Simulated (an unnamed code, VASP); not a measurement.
# Cross-check of TaSe2 (1T-TaSe2 monolayer) between VASP and the unnamed code, part 2 of 2

One calculation is typed for both programs; each brings its own data sets. How far apart do they land? Of the first pair: The structure shown is the start of the unnamed-code relaxation below; VASP solves that cell, so the two are compared at the walk's first step.

VASP 6.6.1 and the unnamed code.

So far: The starting structure; the unnamed code: relaxation, PBE with D3(BJ).

**3. VASP: single point, PBE with D3(BJ), start cell, pair 1**

Level of this step: PBE with D3(BJ), zero-moment start; plane waves and PAW (Se, Ta_pv) (VASP).

The same cell, functional, mesh and smearing now go to VASP, with its own data sets.

Lines of VASP's logs that name or quote its potential files are left out.

The input, INCAR:

```
SYSTEM = TaSe2
PREC = Accurate
ENCUT = 400
EDIFF = 1E-06
NELM = 200
ISMEAR = -1
SIGMA = 0.05
LREAL = .FALSE.
ALGO = Normal
GGA = PE
IVDW = 12
NBANDS = 19
ISPIN = 2
MAGMOM = 0 0 -0
LASPH = .TRUE.
LMAXMIX = 4
LORBIT = 11
LWAVE = .FALSE.
LCHARG = .FALSE.
ISIF = 2
LDIPOL = .TRUE.
IDIPOL = 3
DIPOL = 0.5 0.5 0.5
LVHAR = .TRUE.
GGA_COMPAT = .FALSE.
NELMDL = -8
KPAR = 2
```

The input, POSCAR:

```
TaSe2
1.0
    3.4700000000      0.0000000000      0.0000000000
   -1.7350000000      3.0051080000      0.0000000000
    0.0000000000      0.0000000000     38.5676870000
Se Ta
2 1
Direct
    0.6666667221      0.3333334443      0.4511548748
    0.3333332779      0.6666665557      0.5488451252
    0.0000000000      0.0000000000      0.5000000130
```

The input, KPOINTS:

```
Automatic mesh
0
Gamma
12 12 1
0 0 0
```

Potentials, in the order of the species: Se and Ta_pv (PBE family, release 64).

Run with:

```console
> mpirun -np 2 vasp_std
```

Numbers of over 12 decimals in the logs are rounded to 6 here.

The log of the run:

```text
[banner, memory and clock lines left out]
running    2 mpi-ranks, on    1 nodes
 distrk:  each k-point on    1 cores,    2 groups
 distr:  one band on    1 cores,    1 groups

 POSCAR found type information on POSCAR SeTa
 POSCAR found :  2 types and       3 ions
 LDA part: xc-table for (Slater+PW92), standard interpolation
 POSCAR, INCAR and KPOINTS ok, starting setup
 FFT: planning ... GRIDC
 FFT: planning ... GRID_SOFT
 FFT: planning ... GRID
 WAVECAR not read
 entering main loop
       N       E                     dE             d eps       ncg     rms          rms(c)
DAV:   1     0.109263925634E+03    0.10926E+03   -0.83348E+03  1868   0.664E+02
DAV:   2    -0.874945981306E+01   -0.11801E+03   -0.11437E+03  2017   0.148E+02
DAV:   3    -0.219711953116E+02   -0.13222E+02   -0.13083E+02  2078   0.484E+01
DAV:   4    -0.221669998343E+02   -0.19580E+00   -0.19456E+00  2062   0.711E+00
DAV:   5    -0.221700706319E+02   -0.30708E-02   -0.30665E-02  1919   0.846E-01
DAV:   6    -0.221701470139E+02   -0.76382E-04   -0.76367E-04  1938   0.129E-01
DAV:   7    -0.221701499469E+02   -0.29330E-05   -0.29329E-05  2018   0.228E-02
DAV:   8    -0.221701500817E+02   -0.13481E-06   -0.13492E-06  1961   0.435E-03    0.118E+01
DAV:   9    -0.210477027465E+02    0.11224E+01   -0.10817E+01  1623   0.141E+01    0.543E+00
DAV:  10    -0.208733976534E+02    0.17431E+00   -0.49939E+00  1576   0.840E+00    0.339E+00
DAV:  11    -0.206530688818E+02    0.22033E+00   -0.11529E+00  1638   0.476E+00    0.451E-01
DAV:  12    -0.206532759181E+02   -0.20704E-03   -0.38970E-02  1712   0.104E+00    0.270E-01
DAV:  13    -0.206518346237E+02    0.14413E-02   -0.47178E-03  1870   0.414E-01    0.978E-02
DAV:  14    -0.206514941549E+02    0.34047E-03   -0.11365E-03  1764   0.180E-01    0.742E-02
[...]
DAV:  21    -0.206517472078E+02   -0.44616E-04   -0.13510E-06  1637   0.334E-03    0.165E-03
DAV:  22    -0.206517693371E+02   -0.22129E-04   -0.61648E-07  1581   0.172E-03    0.667E-04
DAV:  23    -0.206517768277E+02   -0.74906E-05   -0.29392E-07  1605   0.116E-03    0.418E-04
DAV:  24    -0.206517858360E+02   -0.90082E-05   -0.18159E-07  1425   0.968E-04    0.261E-04
DAV:  25    -0.206517904390E+02   -0.46030E-05   -0.12610E-07  1502   0.691E-04    0.170E-04
DAV:  26    -0.206517922123E+02   -0.17734E-05   -0.29162E-08  1336   0.344E-04    0.128E-04
DAV:  27    -0.206517933010E+02   -0.10887E-05   -0.15603E-08  1242   0.243E-04    0.546E-05
DAV:  28    -0.206517936369E+02   -0.33590E-06   -0.33830E-09  1048   0.126E-04
   1 F= -.21539318E+02 E0= -.21528847E+02  d E =-.209430E-01  mag=    -0.0000
```

Parts of OUTCAR (step 3):

```text
ion  position               nearest neighbor table
   1  0.667  0.333  0.451-   3 2.75   3 2.75   3 2.75
   2  0.333  0.667  0.549-   3 2.75   3 2.75   3 2.75
   3  0.000  0.000  0.500-   2 2.75   2 2.75   2 2.75   1 2.75   1 2.75   1 2.75

  LATTYP: Found a hexagonal cell.
 ALAT       =     3.4700000000
 C/A-ratio  =    11.1146072046

 Subroutine GETGRP returns: Found 12 space group operations
 (whereof 12 operations were pure point group operations)

The static configuration has the point symmetry D_3d.

 Found     19 irreducible k-points:

   k-points           NKPTS =     19   k-points in BZ     NKDIM =     19   number of bands    NBANDS=     19

   dimension x,y,z NGX =    24 NGY =   24 NGZ =  252
   dimension x,y,z NGXF=    48 NGYF=   48 NGZF=  504

   ENCUT  =  400.0 eV  29.40 Ry    5.42 a.u.   5.66  5.66 62.89*2*pi/ulx,y,z

   NELECT =      23.0000    total number of electrons

 k-points in reciprocal lattice and weights: Automatic mesh
   0.00000000  0.00000000  0.00000000       0.007
   0.08333333  0.00000000  0.00000000       0.042
   0.16666667  0.00000000  0.00000000       0.042
   0.25000000  0.00000000  0.00000000       0.042
   0.33333333  0.00000000  0.00000000       0.042
   0.41666667  0.00000000  0.00000000       0.042
   0.50000000  0.00000000  0.00000000       0.021
   0.08333333  0.08333333  0.00000000       0.042
   0.16666667  0.08333333  0.00000000       0.083
[...]
0.33333333  0.25000000  0.00000000       0.083
   0.33333333  0.33333333  0.00000000       0.014

 dipolmoment           0.000000      0.000000     -0.000004 electrons x Angstroem

 average (electrostatic) potential at core
       1 -61.6444       2 -61.6445       3 -47.1595

 E-fermi :  -3.3208

 spin component 1
 k-point     1 :       0.0000    0.0000    0.0000
  band No.  band energies     occupation
    ...
      6      -8.9957      1.00000
      7      -5.8605      1.00000
      8      -5.1610      1.00000
      9      -5.1610      1.00000
     10      -3.5887      0.99531
     11      -2.8354      0.00006
     12      -2.8354      0.00006
     13      -2.6577      0.00000
     14      -2.6577      0.00000
     15       0.0366      0.00000
    ...

 k-point     2 :       0.0833    0.0000    0.0000
  band No.  band energies     occupation
    ...
      7      -6.0951      1.00000
      8      -5.1255      1.00000
      9      -5.0974      1.00000
     10      -3.8906      0.99999
     11      -3.3575      0.67537
     12      -3.3171      0.48144
     13      -2.4337      0.00000
     14      -2.2259      0.00000
     15      -0.3080      0.00000
     16       0.0277      0.00000
    ...

 k-point     3 :       0.1667    0.0000    0.0000
  band No.  band energies     occupation
    ...
      8      -5.2715      1.00000
      9      -5.0748      1.00000
     10      -4.9726      1.00000
     11      -3.7905      0.99992
     12      -3.4626      0.94458
     13      -2.4071      0.00000
     14      -1.8552      0.00000
     15      -0.6508      0.00000
     16       0.0536      0.00000
     17       1.2279      0.00000
    ...

 k-point     4 :       0.2500    0.0000    0.0000
  band No.  band energies     occupation
    ...
      8      -6.4057      1.00000
      9      -5.3498      1.00000
     10      -5.1471      1.00000
     11      -4.0466      1.00000
     12      -3.7636      0.99986
     13      -2.1845      0.00000
     14      -1.5712      0.00000
     15      -0.4845      0.00000
     16       0.1447      0.00000
     17       1.6388      0.00000
    ...

 k-point     5 :       0.3333    0.0000    0.0000
  band No.  band energies     occupation
    ...
      8      -6.9777      1.00000
      9      -5.7291      1.00000
     10      -5.3468      1.00000
     11      -4.1162      1.00000
     12      -4.1097      1.00000
     13      -1.6541      0.00000
     14      -1.2430      0.00000
     15       0.0193      0.00000
     16       0.2396      0.00000
     17       1.2972      0.00000
    ...

 k-point     6 :       0.4167    0.0000    0.0000
  band No.  band energies     occupation
    ...
      8      -6.9135      1.00000
      9      -5.8179      1.00000
     10      -5.5221      1.00000
     11      -4.3308      1.00000
     12      -4.1393      1.00000
     13      -0.9705      0.00000
     14      -0.8936      0.00000
     15       0.2957      0.00000
     16       0.4022      0.00000
     17       1.0551      0.00000
    ...

 Edisp (eV)   -0.88752

  Total      -3.90941    -3.90941    -8.89848     0.00000     0.00000     0.00000
  in kB     -15.57429   -15.57429   -35.44974     0.00000     0.00000     0.00000
  external pressure =      -22.20 kB  Pullay stress =        0.00 kB

  energy-cutoff  :      400.00
  volume of cell :      402.17
      direct lattice vectors                 reciprocal lattice vectors
     3.470000000  0.000000000  0.000000000     0.288184438  0.166383371  0.000000000
    -1.735000000  3.005108000  0.000000000     0.000000000  0.332766742  0.000000000
     0.000000000  0.000000000 38.567687000     0.000000000  0.000000000  0.025928441

 POSITION                                       TOTAL-FORCE (eV/Angst)
 -----------------------------------------------------------------------------------
      1.73500      1.00170     17.40000        -0.000000      0.000000      2.356045
      0.00000      2.00340     21.16769        -0.000000     -0.000000     -2.356045
      0.00000      0.00000     19.28384         0.000000      0.000000      0.000000
 -----------------------------------------------------------------------------------
    total drift:                               -0.000000      0.000000     -0.000455

  FREE ENERGIE OF THE ION-ELECTRON SYSTEM (eV)
  ---------------------------------------------------
  free  energy   TOTEN  =       -21.5393184042 eV

  energy  without entropy=      -21.5183753637  energy(sigma->0) =      -21.52884688

 vacuum level on the upper side and lower side of the slab         1.542         1.542

 total charge
# of ion       s       p       d       tot
------------------------------------------
    1        1.479   2.264   0.038   3.782
    2        1.479   2.264   0.038   3.782
    3        0.266   6.126   2.156   8.548
--------------------------------------------------
tot          3.224  10.654   2.233  16.111

 magnetization (x)
# of ion       s       p       d       tot
------------------------------------------
    1        0.000  -0.000  -0.000  -0.000
    2        0.000  -0.000  -0.000  -0.000
    3        0.000   0.000  -0.000  -0.000
--------------------------------------------------
tot          0.000  -0.000  -0.000  -0.000

[... 3 further parts left out ...]
```

This run allows spin, but its moments start at zero, where symmetry between the spins tends to hold them. Its electron count is odd, so without a moment it is a metal by construction.

**4. Side by side**

Known differences besides the potentials themselves: the unnamed code cuts the interaction across the vacuum, VASP repeats the sheet with a dipole correction (LDIPOL); the data sets hold 45 valence electrons in the unnamed code (on its default PAW (the set named soft_2) files) and 23 in VASP; the cutoff is 420 eV in the unnamed code and 400 eV in VASP. Total energies have different zeros and are not compared.

Forces (eV/Å; atoms numbered as in POSCAR):

```
atom       unnamed x, y, z          VASP x, y, z
 Se1   0.000, 0.000, 2.369   0.000, 0.000, 2.356
 Se2  0.000, 0.000, -2.369  0.000, 0.000, -2.356
 Ta3   0.000, 0.000, 0.000   0.000, 0.000, 0.000
```

The forces differ by 6.3 meV/Å r.m.s., which is 0.6 % of the r.m.s. force of 1.111 eV/Å (both taken over all components). Moments aren't recorded for both runs of this pair, so they may hold unlike magnetic states. Where the cell holds vacuum, a pressure given here is an average over it and none of the material.

**5. The unnamed code: relaxation, PBE with D3(BJ)**

This run makes the geometry at which the two programs are then compared.

The structure compared here is the end of the unnamed-code relaxation.

This is the run of step 2 again, met here at its other cell.

**6. VASP: single point, PBE with D3(BJ), relaxed cell, pair 2**

The same cell, functional, mesh and smearing now go to VASP, with its own data sets.

INCAR is that of step 3.

The input, POSCAR:

```
TaSe2
1.0
    3.4551884656      0.0000000000      0.0000000000
   -1.7275942328      2.9922809861      0.0000000000
    0.0000000000      0.0000000000     38.5676871793
Se Ta
2 1
Direct
    0.6666666667      0.3333333333      0.4568311475
    0.3333333333      0.6666666667      0.5431688525
    0.0000000000      0.0000000000      0.5000000000
```

KPOINTS is that of step 3.

Run with:

```console
> mpirun -np 2 vasp_std
```

The log of the run:

```text
[... set-up lines as in an earlier step ...]
 entering main loop
       N       E                     dE             d eps       ncg     rms          rms(c)
DAV:   1     0.116050095428E+03    0.11605E+03   -0.83913E+03  1876   0.667E+02
DAV:   2    -0.848563454447E+01   -0.12454E+03   -0.11970E+03  1972   0.151E+02
DAV:   3    -0.221769310275E+02   -0.13691E+02   -0.13570E+02  2125   0.497E+01
DAV:   4    -0.223664515218E+02   -0.18952E+00   -0.18895E+00  2008   0.709E+00
[...]
DAV:  25    -0.211821675631E+02   -0.39037E-05   -0.73254E-08  1573   0.564E-04    0.244E-04
DAV:  26    -0.211821699081E+02   -0.23450E-05   -0.35043E-08  1495   0.499E-04    0.905E-05
DAV:  27    -0.211821708216E+02   -0.91348E-06   -0.10474E-08  1363   0.225E-04
   1 F= -.22122221E+02 E0= -.22115222E+02  d E =-.139984E-01  mag=    -0.0000
```

From OUTCAR (step 6):

```text
 Edisp (eV)   -0.94005

  Total       0.06590     0.06590     0.07558    -0.00000     0.00000     0.00000
  in kB       0.26478     0.26478     0.30368    -0.00000     0.00000     0.00000
  external pressure =        0.28 kB  Pullay stress =        0.00 kB

 POSITION                                       TOTAL-FORCE (eV/Angst)
 -----------------------------------------------------------------------------------
      1.72759      0.99743     17.61892        -0.000000      0.000000     -0.029475
     -0.00000      1.99485     20.94877         0.000000     -0.000000      0.029475
      0.00000      0.00000     19.28384        -0.000000      0.000000      0.000000
 -----------------------------------------------------------------------------------
    total drift:                                0.000000     -0.000000      0.000000

  FREE ENERGIE OF THE ION-ELECTRON SYSTEM (eV)
  ---------------------------------------------------
  free  energy   TOTEN  =       -22.1222212629 eV

  energy  without entropy=      -22.1082228980  energy(sigma->0) =      -22.11522208

 magnetization (x)
# of ion       s       p       d       tot
------------------------------------------
    1       -0.000  -0.000   0.000  -0.000
    2       -0.000  -0.000   0.000  -0.000
    3       -0.000  -0.000  -0.000  -0.000
--------------------------------------------------
tot         -0.000  -0.000  -0.000  -0.000

[... 1 part as in an earlier step ...]

[... 2 further parts left out ...]
[key lines of the parts left out:]
E-fermi :  -3.0851
```

**7. Comparison**

What differs besides the data sets and the points named for the pairs above, as far as they apply: the data sets hold 45 valence electrons in the unnamed code (on its default PAW (the set named soft_2) files) and 23 in VASP. Total energies have different zeros and are not compared.

The largest component of a force difference here is 31 meV/Å. Where the cell holds vacuum, a pressure given here is an average over it and none of the material.

**8. Results**

| Property | Result |
| --- | --- |
| r.m.s. force difference (single point, PBE with D3(BJ), start cell, pair 1) | 0.57 % of the r.m.s. force |
| r.m.s. force difference (single point, PBE with D3(BJ), relaxed cell, pair 2) | 15 meV/Å |

The r.m.s. force difference is 15 meV/Å (single point, PBE with D3(BJ), relaxed cell, pair 2), beyond the 12 meV/Å picked in this series as the mark of a large difference. The data sets hold unlike numbers of valence electrons (45 in the unnamed code and 23 in VASP), so part of the differences may come from the potentials. What causes the difference of the single point, PBE with D3(BJ), relaxed cell, pair 2 pair stays open here. How closely two codes agree says nothing of how well the functional describes the real material.

[Lines on the potential files, build, host, timing and source positions are cut from VASP's logs without a mark.]

[Logs are printed without paths, hosts, clocks, repeated set-up lines and the standing remarks that a program may print on its own settings, such as how far it seeks lower states.]

[Hosts, paths, dates, database ids (printed as entryN), source tags and the programs' standing remarks are cut or masked in the printed files.]

[VASP runs that did not converge can be left out without a line of their own.]
